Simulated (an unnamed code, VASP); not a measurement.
# Cross-check of SnF2 (1T-SnF2, 1 layer) between VASP and the unnamed code

Aim: how closely do two programs agree when they are given the same cell, functional and k mesh? Of the first pair: The structure shown is the start of the unnamed-code relaxation below; VASP solves that cell, so the two are compared at the walk's first step.

Method: plane waves, with VASP 6.6.1 beside it; PBE, in the unnamed code.

### 1. Set-up

The cell holds 3 atoms: 2 F and 1 Sn. Cell: a = 2.659 Å, b = 2.659 Å, c = 18.275 Å, α = 90.0°, β = 90.0°, γ = 120.0°. Vacuum lies along c.

### 2. The unnamed code: relaxation, PBE

The unnamed code runs on its default PAW (the set named soft_2) files.

The two programs are compared at the cell with which this relaxation starts, whose forces are those of its first step.

input.yaml reads:

```yaml
crystal:
  lattice:
    - [2.658653, 0.0, 0.0]
    - [-1.3293265, 2.3024610378, 0.0]
    - [0.0, 0.0, 18.2749637288]
  atoms:
    - { symbol: F, position: [0.6666666667, 0.3333333333, 0.4377573668] }
    - { symbol: Sn, position: [0.0, 0.0, 0.5] }
    - { symbol: F, position: [0.3333333333, 0.6666666667, 0.5622426332] }
kpoints:
  mp_grid: { grid: [12, 12, 1] }
hamiltonian:
  xc: pbe
scf:
  occupations: { method: fermi_dirac, width: 0.05 }
  convergence: { dr2_threshold: 1.0e-08 }
efield:
  axis: 3
  dipole_correction: true
  ramp_position: 0.97
  ramp_width: 0.04
relax:
  f_tol: 0.01
  cell: { fix: [c, alpha, beta] }
output:
  write_potential: true
  write_density: true
  volumetric_format: npy
```

Run with:

```
$ dft run input.yaml --threads 4 --pin off --max-ram 8192MiB --backend cpu --events-out ev --progress --plain --runs-dir out
```

Numbers of over 12 decimals in the logs are rounded to 6 here.

The program printed:

```text
Warning: relax.cell: scf.convergence.dr2_threshold = 1e-8 eV is looser than the 3e-10 eV advised for a relaxation that steers and ends on the stress (1e-10 eV for each atom of the cell: 3). What an SCF threshold leaves in a stress goes as its square root, and in the free energy as the threshold itself, and one threshold admits the most on a small cell: [figures from the program's tests cut] Set scf.convergence.dr2_threshold to 3e-10 eV or tighter. The threshold is an SCF's pass mark: one that does not reach it within its budget of iterations ends unconverged, or closes short of it on a stop that the run arms, and scf.convergence.dr2_threshold's page says what that costs each kind of run
Engine: dft, aarch64-unknown-linux-gnu
Pseudopotentials: kind: paw
Pseudopotential: F, paw, valence charge 7, recommended cutoff 420 eV (normal), F.paw
Pseudopotential: Sn, paw, valence charge 14, recommended cutoff 420 eV (normal), Sn.paw
Functional definition: PBE
  parameter kappa = 0.804
  parameter beta = 0.066725
  exchange = pbe_x(kappa = kappa, mu = beta*pi^2/3)
  correlation = pbe_c(beta = beta)
Crystal: 3 atoms, lattice volume = 111.869 Å³
Basis set: ecut = 420 eV, 2251 PW (Γ), exchange–correlation on 36×36×250 points (8 copies of the dense FFT grid, shifted against one another)
Bands: 18, of which v1, the nominal top of the filled ones, is band 14 counted from 1 (13 counted from 0)
Symmetry: 6 space group operations
k-points: 19 of 144 (time reversal used)
Non-local potential: F, projectors of the file, l = 0: 2, l = 1: 2, l = 2: 1
Non-local potential: Sn, projectors of the file, l = 0: 2, l = 1: 2, l = 2: 2, l = 3: 2
PAW form: soft (Blöchl's): semilocal exchange-correlation on the pseudo side does not see the compensation charge
PAW one-centre angular grid: F, 110 points (default); XC on 64 Gauss nodes
PAW one-centre angular grid: Sn, 590 points (default); XC on 64 Gauss nodes
Initial density: superposition of atomic densities (neutral atoms: chi_scale 0, normalization atom), corrected by the library's trained network
Initial wavefunctions: pseudopotential atomic-orbital guess
Functional: x = pbe(κ = 0.804, μ = 0.219515), c = pbe(β = 0.066725)
SCF iter   1: F=—  HF=-7629.862212 eV  |F-HF|=—  |Δ(HF+E_count)|=         —  Δρ=1.08e-2  dr2=7.37e-1  ethr=1.77e-3  p=-0.000 e·Å  D=-6.03e-4 V/Å  ΔV_dip=0.01 eV  dr2_dipole=4.89e-4  V_vac-E_F(+/−)=0.06/0.05 eV  ⟨swp⟩=9.8  Hψ=2630  notcnv=0
efield: sawtooth ramp at fractional position 0.9700 (set: `efield.ramp_position`, or a place that a band, a saddle search or an elastic batch's reference lends), width 0.0400; the density the first Hamiltonian is built on has a dipole p = -0.000 e·Å; the dipole correction subtracts the counter field D = -6.03e-4 V/Å, which shifts the + side's vacuum level by +0.01 eV against the − side's; the planar-averaged density in the ramp window peaks in size at 6.1e-5 e/Å³
preconditioner: auto → LDOS  [insulator: Δε(μ)=0.197 eV  Ē_g=21.945 eV  σ=0.050 eV  W_gap=0.75  n_scr=12 (ndim 8)  ℏωp=18.6 eV  f_vac=0.730  D(μ)=0.49/eV (n_scr^D=4)  ε∞_Penn≈1.7  β→1.0]
SCF iter   2: F=—  HF=-7629.826938 eV  |F-HF|=—  |Δ(HF+E_count)|=   3.53e-2  Δρ=1.04e-2  dr2=8.42e-2  ethr=1.77e-3  p=-0.000 e·Å  D=-4.64e-4 V/Å  ΔV_dip=0.01 eV  dr2_dipole=1.68e-7  V_vac-E_F(+/−)=1.05/1.04 eV  ⟨swp⟩=4.9  Hψ=971  notcnv=0
SCF iter   3: F=—  HF=-7629.804506 eV  |F-HF|=—  |Δ(HF+E_count)|=   2.24e-2  Δρ=2.83e-3  dr2=2.19e-2  ethr=3.01e-4  p=0.004 e·Å  D=6.09e-3 V/Å  ΔV_dip=-0.11 eV  dr2_dipole=2.55e-5  V_vac-E_F(+/−)=2.48/2.59 eV  ⟨swp⟩=5.2  Hψ=1117  notcnv=0
SCF iter   4: F=—  HF=-7629.797727 eV  |F-HF|=—  |Δ(HF+E_count)|=   6.78e-3  Δρ=5.99e-4  dr2=3.14e-3  ethr=7.83e-5  p=0.002 e·Å  D=3.00e-3 V/Å  ΔV_dip=-0.05 eV  dr2_dipole=4.83e-6  V_vac-E_F(+/−)=1.89/1.95 eV  ⟨swp⟩=3.7  Hψ=602  notcnv=0
SCF iter   5: F=—  HF=-7629.797833 eV  |F-HF|=—  |Δ(HF+E_count)|=   1.06e-4  Δρ=2.15e-4  dr2=4.72e-4  ethr=1.12e-5  p=0.001 e·Å  D=1.09e-3 V/Å  ΔV_dip=-0.02 eV  dr2_dipole=7.32e-7  V_vac-E_F(+/−)=1.59/1.61 eV  ⟨swp⟩=3.8  Hψ=617  notcnv=0
SCF iter   6: F=—  HF=-7629.798160 eV  |F-HF|=—  |Δ(HF+E_count)|=   3.28e-4  Δρ=1.54e-4  dr2=2.50e-5  ethr=1.69e-6  p=0.000 e·Å  D=5.04e-5 V/Å  ΔV_dip=-0.00 eV  dr2_dipole=9.12e-9  V_vac-E_F(+/−)=1.41/1.41 eV  ⟨swp⟩=3.6  Hψ=712  notcnv=0
SCF iter   7: F=—  HF=-7629.798144 eV  |F-HF|=—  |Δ(HF+E_count)|=   1.62e-5  Δρ=3.08e-5  dr2=8.04e-7  ethr=8.91e-8  p=-0.000 e·Å  D=-6.92e-6 V/Å  ΔV_dip=0.00 eV  dr2_dipole=1.73e-9  V_vac-E_F(+/−)=1.38/1.38 eV  ⟨swp⟩=2.7  Hψ=789  notcnv=0
[...]
SCF 22 converged in 8 iterations: F = -7641.650142 eV  dr2 = 1.05e-9
relax step  22: F+E_penalty+E_count = -7641.65014249 eV  Δ(F+E_penalty+E_count) = +1.152e-3 eV  max|allowed force component| = 7.231e-3 eV/Å  Δτ_max = 0.0196 Å  P = -0.021 GPa  Ω = 241.589 Å³  energy of the carried Pulay correction = -5.942e-3 eV  fix = [c, alpha, beta]  reactions: c -0.000 GPa  (8 SCF iters, accepted)
iter 1 solved again at ethr=8.27e-8 eV; its pass at ethr=3.10e-3 eV (dr2=2.32e-5 eV) is discarded
SCF iter   1: F=—  HF=-7641.656259 eV  |F-HF|=—  |Δ(HF+E_count)|=         —  Δρ=1.76e-4  dr2=1.10e-5  ethr=8.27e-8  p=0.000 e·Å  D=4.78e-6 V/Å  ΔV_dip=-0.00 eV  dr2_dipole=8.36e-11  V_vac-E_F(+/−)=4.90/4.90 eV  ⟨swp⟩=3.5  Hψ=2976  notcnv=0
efield: sawtooth ramp at fractional position 0.9700 (set: `efield.ramp_position`, or a place that a band, a saddle search or an elastic batch's reference lends), width 0.0400; the density the first Hamiltonian is built on has a dipole p = 0.000 e·Å; the dipole correction subtracts the counter field D = 4.78e-6 V/Å, which shifts the + side's vacuum level by -0.00 eV against the − side's; the planar-averaged density in the ramp window peaks in size at 1.5e-7 e/Å³
preconditioner: auto → Resta (q_TF=auto, 1.905 Å⁻¹)  ε∞=1.5  [insulator: Δε(μ)=2.441 eV  Ē_g=17.708 eV  σ=0.050 eV  W_gap=1.00  n_scr=28 (ndim 8)  ℏωp=12.6 eV  f_vac=0.755  D(μ)=0.00/eV (n_scr^D=0)  ε∞_Penn≈1.5  vacuum switching on, ρ_ref=2.3e-2 e/Å³]
SCF iter   2: F=—  HF=-7641.656541 eV  |F-HF|=—  |Δ(HF+E_count)|=   2.82e-4  Δρ=7.72e-5  dr2=4.68e-6  ethr=3.92e-8  p=0.000 e·Å  D=8.32e-7 V/Å  ΔV_dip=-0.00 eV  dr2_dipole=9.41e-11  V_vac-E_F(+/−)=4.90/4.90 eV  ⟨swp⟩=2.0  Hψ=608  notcnv=0
SCF iter   3: F=—  HF=-7641.656607 eV  |F-HF|=—  |Δ(HF+E_count)|=   6.58e-5  Δρ=4.39e-5  dr2=8.88e-7  ethr=1.67e-8  p=0.000 e·Å  D=5.14e-6 V/Å  ΔV_dip=-0.00 eV  dr2_dipole=1.31e-10  V_vac-E_F(+/−)=4.90/4.90 eV  ⟨swp⟩=2.0  Hψ=461  notcnv=0
iter 4 met the thresholds in force, and the SCF goes on: an eigenvalue changes by 3.51 meV, over its tolerance of 3.16 meV (output.eigenvalues, Limitations)
SCF iter   4: F=-7641.656644 eV  HF=-7641.656644 eV  |F-HF|=5.28e-7  |Δ(HF+E_count)|=   3.70e-5  Δρ=3.26e-6  dr2=9.32e-9  ethr=3.57e-11  p=0.000 e·Å  D=3.84e-7 V/Å  ΔV_dip=-0.00 eV  dr2_dipole=1.46e-10  V_vac-E_F(+/−)=4.90/4.90 eV  ⟨swp⟩=11.3  Hψ=2857  notcnv=0
SCF iter   5: F=-7641.656644 eV  HF=-7641.656644 eV  |F-HF|=3.60e-9  |Δ(HF+E_count)|=   5.06e-7  Δρ=2.86e-6  dr2=2.43e-8  ethr=3.33e-11  p=0.000 e·Å  D=1.16e-5 V/Å  ΔV_dip=-0.00 eV  dr2_dipole=1.91e-9  V_vac-E_F(+/−)=4.90/4.90 eV  ⟨swp⟩=2.0  Hψ=608  notcnv=0  recentre
SCF iter   6: F=-7641.656644 eV  HF=-7641.656644 eV  |F-HF|=9.91e-11  |Δ(HF+E_count)|=   2.35e-8  Δρ=1.95e-7  dr2=5.27e-11  ethr=3.33e-11  p=0.000 e·Å  D=2.62e-6 V/Å  ΔV_dip=-0.00 eV  dr2_dipole=8.50e-13  V_vac-E_F(+/−)=4.90/4.90 eV  ⟨swp⟩=7.2  Hψ=2283  notcnv=0
SCF 23 converged in 6 iterations: F = -7641.656644 eV  dr2 = 5.27e-11
relax step  23: F+E_penalty+E_count = -7641.65664439 eV  Δ(F+E_penalty+E_count) = -6.502e-3 eV  max|allowed force component| = 7.473e-3 eV/Å  Δτ_max = 0.0000 Å  P = -0.009 GPa  Ω = 241.589 Å³  fix = [c, alpha, beta]  reactions: c -0.010 GPa  stress off target by 9.08e-3 GPa on what of the cell is left free  SCF on the basis re-selected at this cell (its energy is not comparable with the rows above)  (6 SCF iters)
basis re-selected at this cell: Δ(F+E_penalty+E_count) = -6.502e-3 eV, ΔP = +0.011 GPa vs the last step (what re-selecting the basis moved, of the pressure what is left beyond the Pulay correction that the steps carried, after the strain that the cell walked since its last selection, with what the two solves' SCF thresholds leave and, on support functions, any second-order correction that the steps lacked; it is no m [...]
WARN: The output density's exchange-correlation potential varies sharply where the density is thin. Do not read a vacuum level from v_tot or v_xc, or from such a field of the output density. On a cell that repeats whose density bears no net charge and no dipole along the vacuum's axis use v_es (v_loc + v_h of the components); under efield.dipole_correction with no amplitude use v_es + v_field, which holds any externa [...]
SCF converged after 6 iterations
an eigenvalue changed by more than its tolerance at an iteration that met the thresholds in force, so the SCF went on 1 time: the last check found none over its tolerance
Free energy (F): -7641.656644 eV
Harris-Foulkes:  -7641.656644 eV  (|F-HF|=9.91e-11)
Internal energy: -7641.656644 eV  (E = F + TS)
E sigma→0 (E₀):  -7641.656644 eV
Fermi energy:    -2.436370 eV
Dipole field:    D = 0.000004 V/Å  (p = 0.000005 e·Å, saw-weighted, corrected)
Work function:   Φ+ = 4.8965 eV   Φ− = 4.8966 eV
Levels:          The Fermi level and band energies are counted from a zero that moves with the ramp; work functions are not
--- Per-component energies (eV) ---
  E_band       = -442.942564
  E_kinetic    = 595.206151
  E_local      = -13759.803643  (includes V_loc(G=0)·N_el)
  E_nonlocal   = 113.154822
  E_hartree    = 6692.855227
  E_xc         = -543.081185
  E_vxc        = -300.837485  (∫ρ·V_xc dr)
  E_paw        = -4530.475985  (= ΣΔE_a)
  E_vpaw       = -476.376560  (= ΣTr[D̂ρ^β])
  E_aug_tail   = 0.004075  (compensation charges beyond the density's cutoff)
  E_efield     = 0.000000  (sawtooth field / dipole correction)
  E_vefield    = -0.000019  (∫n·V_field dr)
  E_ewald      = 3790.483894
  E_smearing   = -0.000000  (= −TS)
  E_closure    = 0.000000  (closes the sum)
  Σ components = -7641.656644   (vs F -7641.656644, Δ=0.00e0)
--- Forces (eV/Å), atoms counted from 1 ---
  atom   1  F     -0.00000000     0.00000000     0.00747279
  atom   2  Sn    -0.00000000     0.00000000    -0.00002688
  atom   3  F      0.00000000    -0.00000000    -0.00744600
  max |Σ_I F_I| component: 9.44e-8 eV/Å
--- Stress (GPa, compression-positive) ---
       -0.009082      -0.000000      -0.000000
        0.000000      -0.009082      -0.000000
       -0.000000      -0.000000      -0.009785
  P = ⅓ Tr σ = -0.0093 GPa (-0.093 kbar)
--- Band table (eV; the first three rows and the last of 19) ---
  k-point 0: bands = [... 10 lower, -7.1250, -7.1250, -6.5936, -5.7267, -1.2472, 2.0562, 2.5339, 2.7270]
  k-point 1: bands = [... 10 lower, -7.0198, -7.0004, -6.5580, -5.5845, -1.1515, 2.0447, 2.5401, 2.6220]
  k-point 2: bands = [... 10 lower, -6.9508, -6.8959, -6.5014, -5.2216, -0.8896, 1.7299, 2.5814, 2.8832]
  k-point 18: bands = [... 10 lower, -7.2907, -6.4832, -6.4832, -3.6878, 0.7386, 1.5678, 1.5678, 5.3952]
--- Relaxed structure (19 steps of the walk, 19 accepted, 4 SCFs on fresh bases) ---
  F+E_penalty+E_count = -7641.65664439 eV   max|allowed force component| = 7.473e-3 eV/Å   (the final SCF, on the basis selected at the relaxed cell)
  cell:  # Å, volume = 241.5886 Å³
    - [3.907011, 0, 0]
    - [-1.953506, 3.383571, 0]
    - [0, 0, 18.2749637288]
  atoms:
    - { symbol: F, position: [0.666667, 0.333333, 0.447507] }
    - { symbol: Sn, position: [0, 0, 0.500000] }
    - { symbol: F, position: [0.333333, 0.666667, 0.552493] }
```

It took 28 s on 4 threads of Arm Neoverse V2, shared host; peak memory 0.5 GiB.

### 3. VASP: single point, PBE, start cell, pair 1

The same cell, functional, mesh and smearing now go to VASP, with its own data sets.

Lines of VASP's logs that name or quote its potential files are left out.

INCAR reads:

```
SYSTEM = SnF2
PREC = Accurate
ENCUT = 520
EDIFF = 1E-06
NELM = 120
ISMEAR = -1
SIGMA = 0.05
LREAL = .FALSE.
ALGO = Normal
GGA = PE
NBANDS = 20
LORBIT = 11
LWAVE = .FALSE.
LCHARG = .FALSE.
ISIF = 2
LDIPOL = .TRUE.
IDIPOL = 3
DIPOL = 0.5 0.5 0.5
LVHAR = .TRUE.
LASPH = .TRUE.
GGA_COMPAT = .FALSE.
EFERMI = MIDGAP
NELMDL = -8
```

POSCAR reads:

```
SnF2
1.0
    2.6586530000      0.0000000000      0.0000000000
   -1.3293260000      2.3024610000      0.0000000000
    0.0000000000      0.0000000000     18.2749640000
F Sn
2 1
Direct
    0.6666664159      0.3333333333      0.4377573603
    0.3333332080      0.6666666667      0.5622426397
    0.0000000000      0.0000000000      0.5000000000
```

KPOINTS reads:

```
Automatic mesh
0
Gamma
12 12 1
0 0 0
```

The projector-augmented-wave data sets are F and Sn_d (PBE family, release 64).

Run with:

```
$ mpirun -np 1 vasp_std
```

The program printed:

```text
[banner, memory and clock lines left out]
running    1 mpi-ranks, on    1 nodes
 distrk:  each k-point on    1 cores,    1 groups
 distr:  one band on    1 cores,    1 groups

 POSCAR found type information on POSCAR F Sn
 POSCAR found :  2 types and       3 ions
 LDA part: xc-table for (Slater+PW92), standard interpolation
 POSCAR, INCAR and KPOINTS ok, starting setup
 FFT: planning ... GRIDC
 FFT: planning ... GRID_SOFT
 FFT: planning ... GRID
 WAVECAR not read
 entering main loop
       N       E                     dE             d eps       ncg     rms          rms(c)
DAV:   1     0.341742167964E+03    0.34174E+03   -0.14769E+04   784   0.152E+03
DAV:   2     0.358555500368E+02   -0.30589E+03   -0.29240E+03   932   0.449E+02
DAV:   3    -0.236634977964E+01   -0.38222E+02   -0.37721E+02   944   0.162E+02
DAV:   4    -0.349299786214E+01   -0.11266E+01   -0.11243E+01   936   0.309E+01
DAV:   5    -0.352601616674E+01   -0.33018E-01   -0.33015E-01   984   0.503E+00
DAV:   6    -0.352720375941E+01   -0.11876E-02   -0.11876E-02   980   0.891E-01
DAV:   7    -0.352727319076E+01   -0.69431E-04   -0.69431E-04  1108   0.184E-01
DAV:   8    -0.352727359534E+01   -0.40458E-06   -0.40458E-06   892   0.136E-02    0.114E+01
DAV:   9    -0.177979579655E+01    0.17475E+01   -0.62295E+00  1120   0.327E+01    0.559E+00
DAV:  10    -0.172451500744E+01    0.55281E-01   -0.44236E-01   884   0.565E+00    0.225E+00
DAV:  11    -0.170834616093E+01    0.16169E-01   -0.50762E-02  1064   0.346E+00    0.549E-01
DAV:  12    -0.170735015637E+01    0.99600E-03   -0.82642E-03  1084   0.140E+00    0.864E-02
DAV:  13    -0.170727381471E+01    0.76342E-04   -0.74029E-04  1036   0.421E-01    0.400E-02
DAV:  14    -0.170730569948E+01   -0.31885E-04   -0.18297E-04   912   0.118E-01    0.182E-02
DAV:  15    -0.170731990309E+01   -0.14204E-04   -0.58150E-05   940   0.831E-02    0.108E-02
DAV:  16    -0.170732626758E+01   -0.63645E-05   -0.25823E-05  1004   0.399E-02    0.770E-03
DAV:  17    -0.170734362087E+01   -0.17353E-04   -0.41048E-06   696   0.127E-02    0.260E-03
DAV:  18    -0.170734947606E+01   -0.58552E-05   -0.12727E-06   640   0.633E-03    0.107E-03
DAV:  19    -0.170735311635E+01   -0.36403E-05   -0.77787E-07   668   0.417E-03    0.956E-04
DAV:  20    -0.170735577946E+01   -0.26631E-05   -0.15554E-07   716   0.383E-03    0.356E-04
DAV:  21    -0.170736108503E+01   -0.53056E-05   -0.37726E-07   588   0.191E-03    0.609E-04
DAV:  22    -0.170736189291E+01   -0.80788E-06   -0.31351E-08   632   0.113E-03
   1 F= -.17073619E+01 E0= -.17035809E+01  d E =-.756200E-02
```

(Continued in part 2 of 2.)

[Lines on the potential files, build, host, timing and source positions are cut from VASP's logs without a mark.]

[Logs are printed without paths, hosts, clocks, repeated set-up lines and the standing remarks that a program may print on its own settings, such as how far it seeks lower states.]

[Hosts, paths, dates, database ids (printed as entryN), source tags and the programs' standing remarks are cut or masked in the printed files.]

[VASP runs that did not converge can be left out without a line of their own.]
